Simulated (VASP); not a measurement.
Computed with PBE GGA, VASP's PBE PAW potentials (set 64) (plane waves; VASP).

A VASP calculation is set up with these files.

POSCAR:
```
HfS2
1
    3.6178220000     0.0000000000     0.0000000000
   -1.8089110000     3.1331260000     0.0000000000
    0.0000000000     0.0000000000     6.0192270000
Hf S
1 2
Direct
  0.0000000000   0.0000000000   0.0000000000
  0.6666670000   0.3333330000   0.7639500000
  0.3333330000   0.6666670000   0.2360500000
```

INCAR:
```
ALGO=Normal
EDIFF=1E-6
EDIFFG=-0.01
ENCUT=300
GGA=PE
IBRION=2
ISIF=3
ISMEAR=-1
LASPH=.TRUE.
LCHARG=.FALSE.
LMAXMIX=6
LREAL=.FALSE.
LWAVE=.FALSE.
NELM=100
NSW=50
PREC=Accurate
SIGMA=0.01
SYSTEM=HfS2
```

**KPOINTS**
```
Automatic mesh
0
Gamma
4 4 4
0 0 0
```

POTCAR, in this order: Hf_pv S (PBE.64 set). Program: vasp_std.

What VASP printed:

OUTCAR:
```
 ion  position               nearest neighbor table
   1  0.000  0.000  0.000-   2 2.53   3 2.53   2 2.53   3 2.53   2 2.53   3 2.53
   2  0.667  0.333  0.764-   1 2.53   1 2.53   1 2.53
   3  0.333  0.667  0.236-   1 2.53   1 2.53   1 2.53
  LATTYP: Found a hexagonal cell.
 ALAT       =     3.6178220000
 C/A-ratio  =     1.6637709097
 Subroutine PRICEL returns:
 Original cell was already a primitive cell.
 Subroutine GETGRP returns: Found 12 space group operations
The static configuration has the point symmetry D_3d.
The dynamic configuration has the point symmetry D_3d.
 Subroutine INISYM returns: Found 12 space group operations
 Subroutine IBZKPT returns following result:
 Found     13 irreducible k-points:

 Following reciprocal coordinates:
            Coordinates               Weight
  0.000000  0.000000  0.000000      1.000000
  0.250000  0.000000  0.000000      6.000000
  0.500000  0.000000  0.000000      3.000000
  0.250000  0.250000  0.000000      6.000000
  0.000000  0.000000  0.250000      2.000000
  0.250000  0.000000  0.250000      6.000000
  0.000000  0.250000  0.250000      6.000000
...
```

OSZICAR:
```
...
DAV:   3    -0.228266802816E+02    0.26410E-01   -0.51352E-02   439   0.153E+00    0.105E+00
DAV:   4    -0.228250481708E+02    0.16321E-02   -0.39162E-03   557   0.458E-01    0.983E-01
DAV:   5    -0.228249569945E+02    0.91176E-04   -0.94090E-04   504   0.153E-01    0.196E-01
DAV:   6    -0.228248224904E+02    0.13450E-03   -0.59460E-04   460   0.148E-01    0.114E-01
DAV:   7    -0.228248209547E+02    0.15357E-05   -0.32411E-05   551   0.423E-02    0.171E-02
DAV:   8    -0.228248230269E+02   -0.20721E-05   -0.42588E-06   513   0.141E-02    0.459E-03
DAV:   9    -0.228248229768E+02    0.50103E-07   -0.58095E-07   272   0.506E-03
   3 F= -.22824823E+02 E0= -.22824823E+02  d E =-.210660E-01
       N       E                     dE             d eps       ncg     rms          rms(c)
DAV:   1    -0.228248435695E+02   -0.20543E-04   -0.60250E-04   432   0.184E-01    0.717E-02
DAV:   2    -0.228248278259E+02    0.15744E-04   -0.34121E-05   425   0.402E-02    0.235E-02
DAV:   3    -0.228248228274E+02    0.49985E-05   -0.98297E-06   432   0.212E-02    0.149E-02
DAV:   4    -0.228248227395E+02    0.87905E-07   -0.69730E-07   216   0.661E-03
   4 F= -.22824823E+02 E0= -.22824823E+02  d E =-.210658E-01
       N       E                     dE             d eps       ncg     rms          rms(c)
DAV:   1    -0.228252938741E+02   -0.47105E-03   -0.19910E-02   390   0.844E-01    0.124E-01
DAV:   2    -0.228251831621E+02    0.11071E-03   -0.95448E-04   390   0.219E-01    0.894E-02
DAV:   3    -0.228251455984E+02    0.37564E-04   -0.50968E-05   474   0.491E-02    0.498E-02
DAV:   4    -0.228251253332E+02    0.20265E-04   -0.44675E-05   474   0.424E-02    0.152E-02
DAV:   5    -0.228251236683E+02    0.16649E-05   -0.41908E-06   516   0.147E-02    0.121E-02
DAV:   6    -0.228251228918E+02    0.77647E-06   -0.51535E-07   223   0.543E-03
   5 F= -.22825123E+02 E0= -.22825123E+02  d E =-.300152E-03
       N       E                     dE             d eps       ncg     rms          rms(c)
DAV:   1    -0.228274094200E+02   -0.22858E-02   -0.17854E-01   390   0.253E+00    0.378E-01
DAV:   2    -0.228264155690E+02    0.99385E-03   -0.85587E-03   390   0.657E-01    0.267E-01
DAV:   3    -0.228260756033E+02    0.33997E-03   -0.45662E-04   460   0.147E-01    0.150E-01
DAV:   4    -0.228258920068E+02    0.18360E-03   -0.40707E-04   481   0.128E-01    0.458E-02
DAV:   5    -0.228258810957E+02    0.10911E-04   -0.38866E-05   546   0.447E-02    0.367E-02
DAV:   6    -0.228258791221E+02    0.19736E-05   -0.53987E-06   467   0.160E-02    0.122E-02
DAV:   7    -0.228258787071E+02    0.41495E-06   -0.44216E-07   237   0.501E-03
   6 F= -.22825879E+02 E0= -.22825879E+02  d E =-.105597E-02
       N       E                     dE             d eps       ncg     rms          rms(c)
DAV:   1    -0.228328083538E+02   -0.69292E-02   -0.71146E-01   390   0.505E+00    0.775E-01
DAV:   2    -0.228289257338E+02    0.38826E-02   -0.34064E-02   390   0.131E+00    0.541E-01
DAV:   3    -0.228275685681E+02    0.13572E-02   -0.17672E-03   467   0.290E-01    0.311E-01
DAV:   4    -0.228268133592E+02    0.75521E-03   -0.16697E-03   474   0.258E-01    0.917E-02
DAV:   5    -0.228267729375E+02    0.40422E-04   -0.16560E-04   539   0.917E-02    0.722E-02
DAV:   6    -0.228267700965E+02    0.28410E-05   -0.21732E-05   482   0.320E-02    0.261E-02
DAV:   7    -0.228267693918E+02    0.70471E-06   -0.18619E-06   373   0.997E-03
   7 F= -.22826769E+02 E0= -.22826769E+02  d E =-.194665E-02
       N       E                     dE             d eps       ncg     rms          rms(c)
DAV:   1    -0.228496412471E+02   -0.22871E-01   -0.28271E+00   390   0.101E+01    0.162E+00
DAV:   2    -0.228348661868E+02    0.14775E-01   -0.13514E-01   390   0.260E+00    0.110E+00
DAV:   3    -0.228294810385E+02    0.53851E-02   -0.67918E-03   467   0.567E-01    0.655E-01
DAV:   4    -0.228263248161E+02    0.31562E-02   -0.68769E-03   467   0.517E-01    0.186E-01
DAV:   5    -0.228261582473E+02    0.16657E-03   -0.72902E-04   539   0.189E-01    0.140E-01
DAV:   6    -0.228261583276E+02   -0.80371E-07   -0.88794E-05   475   0.644E-02    0.565E-02
DAV:   7    -0.228261579776E+02    0.35004E-06   -0.89722E-06   460   0.207E-02
   8 F= -.22826158E+02 E0= -.22826158E+02  d E =-.133524E-02
       N       E                     dE             d eps       ncg     rms          rms(c)
DAV:   1    -0.228384334612E+02   -0.12275E-01   -0.13022E+00   390   0.677E+00    0.958E-01
DAV:   2    -0.228306805973E+02    0.77529E-02   -0.62692E-02   390   0.176E+00    0.690E-01
DAV:   3    -0.228281378890E+02    0.25427E-02   -0.36741E-03   467   0.411E-01    0.365E-01
DAV:   4    -0.228269565428E+02    0.11813E-02   -0.26746E-03   481   0.330E-01    0.134E-01
DAV:   5    -0.228268958804E+02    0.60662E-04   -0.26316E-04   545   0.116E-01    0.101E-01
DAV:   6    -0.228269041313E+02   -0.82510E-05   -0.45255E-05   461   0.458E-02    0.262E-02
DAV:   7    -0.228269055440E+02   -0.14126E-05   -0.31032E-06   448   0.128E-02    0.845E-03
DAV:   8    -0.228269052203E+02    0.32372E-06   -0.97243E-07   223   0.616E-03
   9 F= -.22826905E+02 E0= -.22826905E+02  d E =-.208248E-02
       N       E                     dE             d eps       ncg     rms          rms(c)
DAV:   1    -0.228280796225E+02   -0.11741E-02   -0.53113E-02   390   0.151E+00    0.206E-01
DAV:   2    -0.228274134395E+02    0.66618E-03   -0.25574E-03   432   0.367E-01    0.132E-01
DAV:   3    -0.228272690558E+02    0.14438E-03   -0.31404E-04   513   0.103E-01    0.654E-02
DAV:   4    -0.228272241693E+02    0.44886E-04   -0.79783E-05   481   0.540E-02    0.285E-02
DAV:   5    -0.228272167523E+02    0.74171E-05   -0.18091E-05   488   0.267E-02    0.220E-02
DAV:   6    -0.228272159881E+02    0.76422E-06   -0.26296E-06   399   0.117E-02
  10 F= -.22827216E+02 E0= -.22827216E+02  d E =-.310768E-03
       N       E                     dE             d eps       ncg     rms          rms(c)
DAV:   1    -0.228332733773E+02   -0.60566E-02   -0.35233E-01   390   0.389E+00    0.537E-01
DAV:   2    -0.228288673365E+02    0.44060E-02   -0.16932E-02   432   0.936E-01    0.342E-01
DAV:   3    -0.228279064914E+02    0.96085E-03   -0.20057E-03   498   0.257E-01    0.171E-01
DAV:   4    -0.228275976950E+02    0.30880E-03   -0.53832E-04   474   0.142E-01    0.711E-02
DAV:   5    -0.228275518343E+02    0.45861E-04   -0.13108E-04   495   0.727E-02    0.568E-02
DAV:   6    -0.228275535724E+02   -0.17380E-05   -0.18653E-05   481   0.303E-02    0.192E-02
DAV:   7    -0.228275537006E+02   -0.12829E-06   -0.17740E-06   309   0.855E-03
  11 F= -.22827554E+02 E0= -.22827554E+02  d E =-.648480E-03
       N       E                     dE             d eps       ncg     rms          rms(c)
DAV:   1    -0.228279658512E+02   -0.41228E-03   -0.27141E-02   390   0.112E+00    0.399E-01
DAV:   2    -0.228276670685E+02    0.29878E-03   -0.17099E-03   481   0.284E-01    0.122E-01
DAV:   3    -0.228275965838E+02    0.70485E-04   -0.16267E-04   462   0.786E-02    0.402E-02
DAV:   4    -0.228275865468E+02    0.10037E-04   -0.46568E-05   484   0.466E-02    0.351E-02
DAV:   5    -0.228275862921E+02    0.25468E-06   -0.30938E-06   443   0.122E-02
  12 F= -.22827586E+02 E0= -.22827586E+02  d E =-.325914E-04
       N       E                     dE             d eps       ncg     rms          rms(c)
DAV:   1    -0.228276793484E+02   -0.92802E-04   -0.44716E-03   390   0.454E-01    0.162E-01
DAV:   2    -0.228276301267E+02    0.49222E-04   -0.27730E-04   488   0.114E-01    0.498E-02
DAV:   3    -0.228276177858E+02    0.12341E-04   -0.26757E-05   475   0.317E-02    0.165E-02
DAV:   4    -0.228276151684E+02    0.26174E-05   -0.77119E-06   453   0.189E-02    0.143E-02
DAV:   5    -0.228276149280E+02    0.24043E-06   -0.46883E-07   202   0.504E-03
  13 F= -.22827615E+02 E0= -.22827615E+02  d E =-.612274E-04
```

File OUTCAR:
```
------------------------ aborting loop because EDIFF is reached ----------------------------------------
  FORCE on cell =-STRESS in cart. coord.  units (eV):
  Direction    XX          YY          ZZ          XY          YZ          ZX
  --------------------------------------------------------------------------------------
  Total        0.0013697      0.0013697     -0.0009905     -0.0000000      0.0000000      0.0000000
  in kB        0.0305333      0.0305333     -0.0220808     -0.0000000      0.0000000      0.0000000
  external PRESSURE =       0.0129953 kB  Pullay stress =       0.0000000 kB
  volume of cell :       71.87
      direct lattice vectors                 reciprocal lattice vectors
     3.653697883  0.000000000  0.000000000     0.273695317  0.158018052 -0.000000000
    -1.826848942  3.164195433  0.000000000    -0.000000000  0.316036105 -0.000000000
    -0.000000000  0.000000000  6.216801590     0.000000000 -0.000000000  0.160854418
  FREE ENERGIE OF THE ION-ELECTRON SYSTEM (eV)
  ---------------------------------------------------
  free  energy   TOTEN  =       -22.8276149280 eV

  energy  without entropy=      -22.8276149280  energy(sigma->0) =      -22.82761493

 reached required accuracy - stopping structural energy minimisation
```
(Selected blocks of OUTCAR.)

File CONTCAR:
```
HfS2
   1.00000000000000
     3.6536978832286593    0.0000000000000001    0.0000000000000000
    -1.8268489416143296    3.1641954334629201    0.0000000000000000
    -0.0000000000000000    0.0000000000000004    6.2168015898617011
  Hf              S
     1     2
Direct
     0.0000000000000000    0.0000000000000000    0.0000000000000000
     0.6666669999999968    0.3333330000000032    0.7689185480720778
     0.3333330000000032    0.6666669999999968    0.2310814519279220
```

At this cut-off the stress carries a Pulay error, which pulls relaxed volumes low.  Energy and stress use the plane-wave basis of the starting cell.

The structure comes from a computed database's HfS2 entry; how it stands against other phases isn't given here. This run relaxes it. Symmetry was kept, so distortions that lower it aren't found. The k-mesh is coarse (spacing up to 0.50 per Å, 2π included), so the numbers may not be converged in it. The run is one of a series of settings (EDIFFG = -0.01, IBRION = 2, ISIF = 3, NSW = 50, KPOINTS 4×4×4 Γ-centred mesh against the base run), some of them coarse on purpose.
